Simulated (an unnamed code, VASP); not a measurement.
**Two plane-wave programs on TaO**

The input INCAR:

```
SYSTEM = TaO
ALGO = Normal ; EDIFF = 1E-6
EDIFFG = -0.04 ; ENCUT = 600
GGA = PE ; IBRION = 2
ISIF = 3 ; ISMEAR = 0
LASPH = .TRUE. ; LCHARG = .FALSE.
LREAL = .FALSE. ; LWAVE = .FALSE.
NELM = 100 ; NSW = 90
PREC = Accurate ; SIGMA = 0.1
```

File KPOINTS:

```
k-points
0
G
  9 9 4
  0 0 0
```

File POSCAR:

```
TaO
1.0
    2.4933259100      0.0000000000      0.0000000000
   -1.2466629600      2.1592835800      0.0000000000
    0.0000000000      0.0000000000      4.4783454400
Ta O
1 1
Direct
    0.0000000000      0.0000000000      0.5000000000
    0.0000000000      0.0000000000      0.0000000000
```

Input for the unnamed code:

```yaml
crystal:
  lattice:
    - [2.49332591, 0.0, 0.0]
    - [-1.24666296, 2.15928358, 0.0]
    - [0.0, 0.0, 4.47834544]
  atoms:
    - { symbol: Ta, position: [0.0, 0.0, 0.5] }
    - { symbol: O, position: [0.0, 0.0, 0.0] }
basis:
  ecutwfc: 420
kpoints:
  mp_grid: { grid: [9, 9, 4] }
hamiltonian:
  xc: pbe
scf:
  occupations: { method: gaussian, width: 0.1 }
  lower_state_search: "off"
output:
  forces: true
  stress: true
  eigenvalues: true
relax:
  adjacent_minimum: "off"
  f_tol: 0.04
  max_steps: 70
  cell: { stress_tol: 0.4 }
```

Alike in both runs: task relaxation of cell and atoms; functional PBE; k mesh 9 × 9 × 4; occupations gaussian, width 0.1 eV; no spin polarisation.

|  | VASP | unnamed code |
| --- | --- | --- |
| version | VASP 6.6.1 | unnamed code |
| potentials or method | VASP PAW PBE potentials, release 64 (Ta_pv, O) | scalar-relativistic, plane waves, PAW |
| plane-wave cutoff (eV) | 600 | 420 |
| valence electrons in the cell | 17 | 19 |

|  | VASP | unnamed code | unnamed code less VASP |
| --- | --- | --- | --- |
| gap on the k mesh at the Fermi level, each at its own relaxed structure (eV) | none | none | - |
| relaxed volume (Å³/atom) | 15.35 | 15.50 | +0.154 |
| relaxed cell length with the largest relative difference (Å) | 3.030 | 3.047 | +0.0168 |
| energy change over the relaxation (meV/atom) | -2222 | -2242 | -19.5 |

A gap of «none» marks a metal or a gap that the smearing closes. The two sets of potentials don't hold the same shells in valence.

Caveats: the volume moved by over 15 % (VASP); an odd number of electrons without spin polarisation forces a metal; a magnetic or distorted state may lie lower. The runs have no spin-orbit coupling, so splittings on Ta are missing.

How long it took:

- unnamed code: 14 s of wall time on 1 thread of an Arm Neoverse V1, started by `dft run input.yaml --threads 1 --pin off --max-ram 2048MiB --backend cpu --events-out ev --progress --plain --runs-dir out`.

Each time is that of a single run on a host shared with other jobs, which can slow it. The unnamed code's time covers its whole relaxation, of 11 steps. The unnamed code was a development build. These times show the scale of the cost.
